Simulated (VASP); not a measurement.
Data:

```
CELL_PARAMETERS angstrom
      1.87238    -3.24305     0.00000
      1.87238     3.24305     0.00000
      0.00000     0.00000     5.66397
ATOMIC_POSITIONS crystal
  Mn 0.00000 0.00000 0.50000
  Mn 0.00000 0.00000 0.00000
  As 0.33333 0.66667 0.25000
  As 0.66667 0.33333 0.75000
```
Starting moments (μB, in the order of the record's atoms Mn Mn As As): 3.7 3.7 -0.2 -0.2.

Method: r2SCAN+rVV10, VASP's PBE PAW potentials (set 64) (plane waves; VASP). Run with 520 eV cut-off, 11×11×6 Γ-centred mesh, tetrahedra with Blöchl corrections, potentials Mn_pv As.

Task: What does the run give for the cell moment, energy per atom (σ→0), band gap (over mesh and band path) with the smallest direct gap where there is one?

Result: 
```json
{
 "band gap (over mesh and band path)": "none (metal, semimetal or under 0.01 eV)",
 "cell_moment": "7.32 μB",
 "energy per atom (σ→0)": "-14.999 eV/atom"
}
```

Task: Give the moment on each site (PAW-sphere projection).

Result: 
```csv
site,moment (μB)
Mn1,3.76
Mn2,3.76
As3,-0.16
As4,-0.16
```

The absolute energy has meaning only against runs of the same code, potentials and settings.

The compound is MnAs in the NiAs type structure. It was relaxed first.
